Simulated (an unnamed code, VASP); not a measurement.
# Cross-check of GeH between VASP and the unnamed code, part 2 of 2

Wanted: the spread between two codes on one cell, functional and k mesh. The cell is taken from a series of runs on this material, whose earlier steps may have relaxed, scaled, displaced or heated it; both programs get it as it stands.

VASP 6.6.1 and the unnamed code.

So far: The starting structure; the unnamed code: single point, PBEsol, pair 1; VASP: single point, PBEsol, pair 1; Comparison; VASP: single point, PBEsol, pair 2.

### 6. The unnamed code: single point, PBEsol, pair 2

Level of this step: the unnamed code beside VASP: Kohn-Sham DFT, plane waves, PBEsol (unnamed code).

The same cell, functional, mesh and smearing now go to the unnamed code, which takes its cutoff from its data sets.

The cell is taken from a series of runs on this material, whose earlier steps may have relaxed, scaled, displaced or heated it; both programs get it as it stands.

input.yaml reads:

```yaml
crystal:
  lattice:
    - [4.000810168, 0.0, 0.0]
    - [0.0, 4.000810168, 0.0]
    - [0.0, 0.0, 35.3]
  atoms:
    - { symbol: Ge, position: [0.0, 0.0, 0.4410317727] }
    - { symbol: Ge, position: [1.0, 0.5, 0.4800650384] }
    - { symbol: Ge, position: [0.5, 0.5, 0.5199349616] }
    - { symbol: Ge, position: [0.5, 1.0, 0.5589682273] }
    - { symbol: H, position: [0.3043042595, 1.0, 0.4145219567] }
    - { symbol: H, position: [0.6956957405, 1.0, 0.4145219567] }
    - { symbol: H, position: [0.1956957405, 1.0, 0.5854780433] }
    - { symbol: H, position: [0.8043042595, 0.0, 0.5854780433] }
  periodic: [true, true, false]
kpoints:
  mp_grid: { grid: [6, 6, 1] }
  band_path:
    path: [[0, 0, 0], [0.5, 0, 0], [0.5, 0.5, 0], [0, 0.5, 0], [0, 0, 0]]
    npoints: 10
hamiltonian:
  xc: pbesol
  pseudopotentials: { kind: paw, paw: { folder: soft_1 }, xc_functional: pbe }
scf:
  occupations: { method: fermi_dirac, width: 0.02 }
  n_extra_bands: 6
output:
  eigenvalues: true
  write_density: true
  write_potential: true
  elf: true
  volumetric_format: npy
```

On the command line:

```console
$ dft run input.yaml --threads 3 --pin off --max-ram 92160MiB --backend cuda --events-out ev --progress --plain --runs-dir out --devices 1 --max-vram 13GiB
```

Numbers of over 12 decimals in the logs are rounded to 6 here.

What it wrote:

```text
[...]
GPUs: using 1 of 1 available (devices: 1).
[...]
GPU FFT provider: cuFFT
GPU libraries: cuBLAS 13.8.2, cuFFT 12.4.0, cuSOLVER 12.3.4
Crystal: 8 atoms, lattice volume = 565.029 Å³
Basis set: ecut = 420 eV, 11037 PW (Γ)
Bands: 36, of which v1, the nominal top of the filled ones, is band 30 counted from 1 (29 counted from 0)
Symmetry: 8 space group operations
[...]
k-points: 16 of 36
[...]
k-point 1: bands = [... 26 lower, -6.5865, -6.4833, -6.2097, -5.1309, -2.9559, -1.7910, -1.4367 (-1.4367°), -1.2561 (-1.2561°), ... 2 higher]
  k-point 2: bands = [... 26 lower, -6.7070, -6.5037, -6.4379, -5.3433, -2.9699, -2.3133, -0.9269 (-0.9269°), -0.2062 (-0.2062°), ... 2 higher]
  k-point 15: bands = [... 26 lower, -7.5359, -7.5359, -7.4758, -7.4758, -2.1141, -2.1141, -1.8951, -1.8951, ... 2 higher]
  ° read free of the cell's end (the report's vacuum.weakly_bound_levels)
[key lines of the parts left out:]
SCF converged after 8 iterations
Free energy (F): -17075.308104 eV
Fermi energy:    -4.115301 eV
```

Run time: 19 s. Hardware: 1 × NVIDIA H100 80GB HBM3 (shared by up to 6 runs) with 3 threads of AMD EPYC 7R13 (Zen 3), shared host; peak memory 1.1 GiB.

### 7. Differences

Both answers:

| quantity | unnamed code | VASP | difference |
| --- | --- | --- | --- |
| gap on the k mesh (eV) | 1.891 | 1.896 | -0.005 |

A gap on the mesh is an upper bound, since the band edges may lie between its points. Where the cell holds vacuum, a pressure given here is an average over it and none of the material.

### 8. VASP: single point, PBEsol, pair 3

With cell and atoms fixed, the geometry can't cause a difference; cores, projectors, grids and the points listed under the comparison can. This pair takes another composition, Ge3H2, with 10 atoms.

INCAR reads:

```
SYSTEM = Ge3H2
PREC = Accurate
ENCUT = 410
EDIFF = 1E-06
NELM = 120
ISMEAR = 0
SIGMA = 0.01
LREAL = .FALSE.
ALGO = Normal
GGA = PS
NBANDS = 54
LORBIT = 11
LWAVE = .FALSE.
LCHARG = .FALSE.
ISIF = 2
LDIPOL = .TRUE.
IDIPOL = 3
DIPOL = 0.5 0.5 0.5
LVHAR = .TRUE.
LASPH = .TRUE.
GGA_COMPAT = .FALSE.
EFERMI = MIDGAP
NELMDL = -8
KPAR = 2
```

POSCAR reads:

```
Ge3H2
1.0
    4.0008101680      0.0000000000      0.0000000000
    0.0000000000      4.0008101680      0.0000000000
    0.0000000000      0.0000000000     40.9000000000
Ge H
6 4
Direct
    0.0000000000      0.0000000000      0.4145041063
    0.5000000000      0.0000000000      0.4482977143
    0.5000000000      0.5000000000      0.4827847424
    0.0000000000      0.5000000000      0.5172152576
    0.0000000000      0.0000000000      0.5517022857
    0.5000000000      0.0000000000      0.5854958937
    0.0000000000      0.6953362577      0.3916264296
    0.0000000000      0.3046637423      0.3916264296
    0.5000000000      0.6953362577      0.6083735704
    0.5000000000      0.3046637423      0.6083735704
```

KPOINTS reads:

```
Automatic mesh
0
Gamma
8 8 1
0 0 0
```

PAW data sets: Ge_d and H (PBE family, release 64).

On the command line:

```console
$ mpirun -np 2 vasp_std
```

What it wrote:

```text
[banner, memory and clock lines left out]
running    2 mpi-ranks, on    1 nodes
[...]
[... a notice as in an earlier step ...]

 LDA part: xc-table for (Slater+PW92), standard interpolation
 POSCAR, INCAR and KPOINTS ok, starting setup
[...]
entering main loop
       N       E                     dE             d eps       ncg     rms          rms(c)
DAV:   1     0.694706107613E+03    0.69471E+03   -0.41171E+04  3346   0.195E+03
DAV:   2     0.583152691614E+02   -0.63639E+03   -0.62125E+03  3600   0.458E+02
DAV:   3    -0.381199313717E+02   -0.96435E+02   -0.96066E+02  3736   0.175E+02
DAV:   4    -0.426891621899E+02   -0.45692E+01   -0.45606E+01  3204   0.457E+01
[...]
DAV:  26    -0.415211927424E+02   -0.36158E-05   -0.12700E-07  2098   0.293E-03    0.385E-04
DAV:  27    -0.415211969659E+02   -0.42235E-05   -0.11482E-07  2074   0.478E-03    0.191E-04
DAV:  28    -0.415211978149E+02   -0.84899E-06   -0.34556E-08  2052   0.164E-03
   1 F= -.41521198E+02 E0= -.41521198E+02  d E =0.000000E+00
```

From OUTCAR (step 8):

```text
  Total       -0.1930901      3.9737135     -0.4375011      0.0000000      0.0000000      0.0000000
  in kB       -0.4725540      9.7249625     -1.0707068      0.0000000      0.0000000      0.0000000
  external PRESSURE =       2.7272339 kB  Pullay stress =       0.0000000 kB

 POSITION                                       TOTAL-FORCE (eV/Angst)
 -----------------------------------------------------------------------------------
      0.00000      0.00000     16.95322         0.000000      0.000000     -0.023867
      2.00041      0.00000     18.33538         0.000000      0.000000     -0.004128
      2.00041      2.00041     19.74590         0.000000      0.000000     -0.001168
      0.00000      2.00041     21.15410         0.000000      0.000000      0.001168
      0.00000      0.00000     22.56462         0.000000      0.000000      0.004128
      2.00041      0.00000     23.94678         0.000000      0.000000      0.023867
      0.00000      2.78191     16.01752         0.000000      0.008364      0.006160
      0.00000      1.21890     16.01752         0.000000     -0.008364      0.006160
      2.00041      2.78191     24.88248         0.000000      0.008364     -0.006160
      2.00041      1.21890     24.88248        -0.000000     -0.008364     -0.006160
 -----------------------------------------------------------------------------------
    total drift:                                0.000000      0.000000      0.000000

  FREE ENERGIE OF THE ION-ELECTRON SYSTEM (eV)
  ---------------------------------------------------
  free  energy   TOTEN  =       -41.5211978149 eV

  energy  without entropy=      -41.5211978149  energy(sigma->0) =      -41.52119781

[... 3 further parts left out ...]
[key lines of the parts left out:]
E-fermi :  -2.1775
```

### 9. The unnamed code: single point, PBEsol, pair 3

The same cell, functional and mesh now go to the unnamed code, which takes its cutoff from its data sets.

The cell is taken from a series of runs on this material, whose earlier steps may have relaxed, scaled, displaced or heated it; both programs get it as it stands.

input.yaml reads:

```yaml
crystal:
  lattice:
    - [4.000810168, 0.0, 0.0]
    - [0.0, 4.000810168, 0.0]
    - [0.0, 0.0, 40.9]
  atoms:
    - { symbol: Ge, position: [0.0, 0.0, 0.4145041063] }
    - { symbol: Ge, position: [0.5, 0.0, 0.4482977143] }
    - { symbol: Ge, position: [0.5, 0.5, 0.4827847424] }
    - { symbol: Ge, position: [0.0, 0.5, 0.5172152576] }
    - { symbol: Ge, position: [0.0, 0.0, 0.5517022857] }
    - { symbol: Ge, position: [0.5, 0.0, 0.5854958937] }
    - { symbol: H, position: [0.0, 0.6953362577, 0.3916264296] }
    - { symbol: H, position: [1.0, 0.3046637423, 0.3916264296] }
    - { symbol: H, position: [0.5, 0.6953362577, 0.6083735704] }
    - { symbol: H, position: [0.5, 0.3046637423, 0.6083735704] }
  periodic: [true, true, false]
kpoints:
  mp_grid: { grid: [8, 8, 1] }
hamiltonian:
  xc: pbesol
  pseudopotentials: { kind: paw, paw: { folder: soft_1 }, xc_functional: pbe }
scf:
  occupations: { method: fixed }
  n_extra_bands: 7
output:
  eigenvalues: true
  band_densities: [{ e_range: [-0.08, 0] }, { e_range: [1.18, 1.31] }]
  volumetric_format: npy
```

On the command line:

```console
$ dft run input.yaml --threads 3 --pin off --max-ram 92160MiB --backend cuda --events-out ev --progress --plain --runs-dir out --devices 1 --max-vram 13GiB
```

What it wrote:

```text
[...]
GPUs: using 1 of 1 available (devices: 1).
[...]
GPU FFT provider: cuFFT
GPU libraries: cuBLAS 13.8.2, cuFFT 12.4.0, cuSOLVER 12.3.4
Crystal: 10 atoms, lattice volume = 654.665 Å³
Basis set: ecut = 420 eV, 12809 PW (Γ)
Bands: 51, of which v1, the nominal top of the filled ones, is band 44 counted from 1 (43 counted from 0)
Symmetry: 8 space group operations
[...]
k-points: 25 of 64
[...]
k-point 24: bands = [... 40 lower, -7.6421, -7.6421, -7.2731, -7.2731, -2.8126, -2.8126, -2.1907, -2.1907, ... 3 higher]
  ° read free of the cell's end (the report's vacuum.weakly_bound_levels)
--- Band densities, each state counted as filled ---
  window                                       electrons  max residual (eV)  cut levels
  e_range: [-0.08, 0]                           0.187500             2.5e-5           0
  e_range: [1.18, 1.31]                         0.062500             3.1e-4           0
[key lines of the parts left out:]
SCF converged after 9 iterations
Free energy (F): -25582.324190 eV
Fermi energy:    -4.757970 eV
```

Elapsed: 11 s, on 1 × NVIDIA H100 80GB HBM3 (shared by up to 6 runs) with 3 threads of AMD EPYC 7R13 (Zen 3), shared host; peak memory 1 GiB.

### 10. Differences

Compared:

| quantity | unnamed code | VASP | difference |
| --- | --- | --- | --- |
| gap on the k mesh (eV) | 1.231 | 1.236 | -0.005 |

A gap on the mesh is an upper bound, since the band edges may lie between its points. Where the cell holds vacuum, a pressure given here is an average over it and none of the material.

### 11. What came out

- difference in gap on the k mesh (single point, PBEsol, pair 1): -0.0052 eV
- difference in gap on the k mesh (single point, PBEsol, pair 2): -0.0051 eV
- difference in gap on the k mesh (single point, PBEsol, pair 3): -0.0047 eV

**Reading.** The difference in gap on the k mesh is -0.0052 eV (single point, PBEsol, pair 1), within the 0.08 eV picked in this series as the mark of a large difference. Pairs 1 and 2 hold one cell, so they aren't independent. 2 further pairs of this series are not shown here. How closely two codes agree says nothing of how well the functional describes the real material.

[Lines on the potential files, build, host, timing and source positions are cut from VASP's logs without a mark.]

[Logs are printed without paths, hosts, clocks, repeated set-up lines and the standing remarks that a program may print on its own settings, such as how far it seeks lower states.]

[Hosts, paths, dates, database ids (printed as entryN), source tags and the programs' standing remarks are cut or masked in the printed files.]

[VASP runs that did not converge can be left out without a line of their own.]
